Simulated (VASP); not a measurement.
# Anharmonic free energy of a molecule in internal coordinates: assorted molecules

PBE, thermodynamic integration from a harmonic reference in internal coordinates, VASP 6.6.1. Temperature (K): 300; Time per coupling point (ps): 150; Force field (from an earlier run): trained on the fly; k mesh: 1 × 1 × 1. Cutoff, mesh and other numerical settings are chosen for each system.

| System | SMILES | Anharmonic free energy (meV a molecule) | Standard error (meV a molecule) |
|---|---|---|---|
| P₄ | p12p3p1p23 | -0.6 | 0.21 |
| CH₃Cl | CCl | 2.9 | 0.07 |
| BBrCl₂ | ClB(Cl)Br | -4.4 | 1.69 |
| SiBrCl₃ | Cl[Si](Cl)(Cl)Br | 7.5 | 0.35 |
| H₂Te | [TeH2] | 21.5 | 0.16 |
| CH₂IBr | BrCI | 19.9 | 0.60 |

Limits: ML_FF is the force field of an earlier training run on this subject; POSCAR.min is its relaxed minimum; HESSEMAT holds the Hessian at that minimum; forces come from a force field fitted to DFT on this subject alone; the box is small, so the result also holds how the molecule's energy changes with its orientation towards its periodic images, which isn't anharmonicity; noted for CH₃Cl, H₂Te, CH₂IBr: the nuclei move classically.

## Input for H₂Te

INCAR.step1:
```
ANDERSEN_PROB = 0.014
ENCUT = 250
IBRION = 0
ISIF = 2
ISMEAR = 0
ISYM = 0
LCHARG = False
LWAVE = False
MDALGO = 1
ML_LMLFF = True
ML_MODE = run
ML_OUTBLOCK = 10
NSW = 214290
NWRITE = 0
POTIM = 0.7
PREC = Normal
RANDOM_SEED = 707384 0 0
SIGMA = 0.05
TEBEG = 300
TILAMBDA = 0.019855
```

INCAR.step2, as INCAR.step1 but for:
```
- RANDOM_SEED = 707384 0 0
- TILAMBDA = 0.019855
+ RANDOM_SEED = 248397 0 0
+ TILAMBDA = 0.101667
```

INCAR.step3 to INCAR.step8 change the same tags again: RANDOM_SEED = 360651 0 0, 832991 0 0, 589402 0 0, 771645 0 0, 27605 0 0, 570716 0 0; TILAMBDA = 0.237234, 0.408283, 0.591717, 0.762766, 0.898333, 0.980145.

KPOINTS:
```
k-points
0
Gamma
  1 1 1
```

ICONST:
```
R 1 2 3
R 1 3 3
A 2 1 3 3
```

POSCAR:
```
TeH2
   1.00000000000000
     7.5000000000000000    0.0000000000000000    0.0000000000000000
     0.0000000000000000    8.0000000000000000    0.0000000000000000
     0.0000000000000000    0.0000000000000000    7.0000000000000000
  Te              H
     1     2
Direct
     0.5614601806521523    0.3391516626263598    0.6586043652127046
     0.7173774272309016    0.3502426732553011    0.4870135928744446
     0.4003496015811130    0.3512139407936671    0.4924141724143729
```

Commands (each step's output is kept before the next begins):
```
cat potpaw_PBE.64/Te/POTCAR potpaw_PBE.64/H/POTCAR > POTCAR
cp ../ML_FF ML_FF
cp ../HESSEMAT HESSEMAT
cp ../POSCAR.min POSCAR
cp INCAR.step1 INCAR
mpirun -np 4 vasp_gam > vasp.out
cp ../POSCAR.min POSCAR
cp INCAR.step2 INCAR
mpirun -np 4 vasp_gam > vasp.out
cp ../POSCAR.min POSCAR
cp INCAR.step3 INCAR
mpirun -np 4 vasp_gam > vasp.out
cp ../POSCAR.min POSCAR
cp INCAR.step4 INCAR
mpirun -np 4 vasp_gam > vasp.out
cp ../POSCAR.min POSCAR
cp INCAR.step5 INCAR
mpirun -np 4 vasp_gam > vasp.out
cp ../POSCAR.min POSCAR
cp INCAR.step6 INCAR
mpirun -np 4 vasp_gam > vasp.out
cp ../POSCAR.min POSCAR
cp INCAR.step7 INCAR
mpirun -np 4 vasp_gam > vasp.out
cp ../POSCAR.min POSCAR
cp INCAR.step8 INCAR
mpirun -np 4 vasp_gam > vasp.out
```

Time and hardware: 6 timed runs behind this (inputs of 3 to 5 atoms) needed 4.3 to 31 min of wall time each (median 22 min), on 4 MPI ranks of various Intel Xeon processors. The hosts were shared, so the times are rough.
